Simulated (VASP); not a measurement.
An input for the unnamed code (written as the equivalent of a VASP run, and not itself run):

Unnamed-code input:
```yaml
crystal:
  lattice:
    - [2.1063000, -3.6482190, 0.0000000]
    - [2.1063000, 3.6482190, 0.0000000]
    - [0.0000000, 0.0000000, 5.9058000]
  atoms:
    - { symbol: Mn, position: [0.0000000, 0.0000000, 0.5000000], spin: 3.6 }
    - { symbol: Mn, position: [0.0000000, 0.0000000, 0.0000000], spin: 3.6 }
    - { symbol: Sb, position: [0.3333330, 0.6666670, 0.2500000] }
    - { symbol: Sb, position: [0.6666670, 0.3333330, 0.7500000] }
kpoints:
  mp_grid: { grid: [6, 6, 4] }
hamiltonian:
  xc: pbe
  pseudopotentials: { kind: paw }
magnetization: { spin_polarized: true }
scf:
  occupations: { method: methfessel_paxton, width: 0.1 }
  max_iter: 100
output: { forces: true, stress: true, eigenvalues: true }
```

Q: Translate this input to VASP (INCAR, KPOINTS, POSCAR, choice of POTCAR).

A: This is not unique; one that fits is 
### KPOINTS
```
Automatic mesh
0
Gamma
6 6 4
0 0 0
```

File POSCAR:
```
MnSb
1
    2.1063000000    -3.6482190000     0.0000000000
    2.1063000000     3.6482190000     0.0000000000
    0.0000000000     0.0000000000     5.9058000000
Mn Sb
2 2
Direct
  0.0000000000   0.0000000000   0.5000000000
  0.0000000000   0.0000000000   0.0000000000
  0.3333330000   0.6666670000   0.2500000000
  0.6666670000   0.3333330000   0.7500000000
```

**INCAR**
```
! general
SYSTEM  = MnSb
PREC    = Accurate
ENCUT   = 400
LREAL   = F
LASPH   = T

! electronic loop
EDIFF   = 1E-6
NELM    = 100
ALGO    = Normal
LMAXMIX = 4

! smearing
ISMEAR  = 1
SIGMA   = 0.1

! functional
GGA     = PE

! spin
ISPIN   = 2
MAGMOM  = 2*3.6 2*0.0

! ions
ISIF    = 2

! output
LWAVE   = F
LCHARG  = F
LORBIT  = 10
```

POTCAR, in this order: Mn_pv Sb (PBE.64 set). Program: vasp_std.

What does not carry over: each code has its own PAW files, so the cut-off isn't converted (ENCUT is set for VASP's; basis.ecutwfc is left out, and the unnamed code then takes the one that its files recommend); the unnamed code stops its SCF on the density residual and VASP on the energy change (EDIFF).

The compound is MnSb in the NiAs type structure. The cell was not relaxed at this level.
